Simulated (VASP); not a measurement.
Level of theory: revPBE GGA, VASP's PBE PAW potentials (set 64) (plane waves; VASP).

VASP input:

INCAR:
```
SYSTEM = KNbO3
PREC = Accurate
ENCUT = 400
EDIFF = 1E-02
NELM = 100
ALGO = Normal
LREAL = .FALSE.
LASPH = .TRUE.
ISMEAR = 0
SIGMA = 0.1
GGA = RE
LMAXMIX = 4
LWAVE = .FALSE.
LCHARG = .FALSE.
ISIF = 2
```

File POSCAR:
```
KNbO3
3.9997670
  1.0000000000   0.0000000000   0.0000000000
  0.0000000000   1.0000000000   0.0000000000
  0.0000000000   0.0000000000   4.5112127781
K Nb O
2 2 6
Direct
  0.0000000000   0.0000000000   0.4441750000
  0.0000000000   0.0000000000   0.6674760000
  0.5000000000   0.5000000000   0.3325240000
  0.5000000000   0.5000000000   0.5558250000
  0.0000000000   0.5000000000   0.3325240000
  0.5000000000   0.0000000000   0.3325240000
  0.5000000000   0.5000000000   0.4441750000
  0.0000000000   0.5000000000   0.5558250000
  0.5000000000   0.0000000000   0.5558250000
  0.5000000000   0.5000000000   0.6674760000
```

**KPOINTS**
```
Automatic mesh
0
Gamma
  4 4 1
```

POTCAR, in this order: K_sv Nb_sv O (PBE.64 set). Program: vasp_std.

What will the output report for the number of irreducible k-points (NKPTS), largest plane-wave count, number of space-group operations, FFT grid (NGX, NGY, NGZ)?

The number of irreducible k-points (NKPTS) is 6. The largest plane-wave count comes out as 5291. The number of space-group operations is 8 and the FFT grid (NGX, NGY, NGZ) comes out as 28 × 28 × 120.

The cell is a sheet with vacuum, built from a database entry that may be metastable or hypothetical.
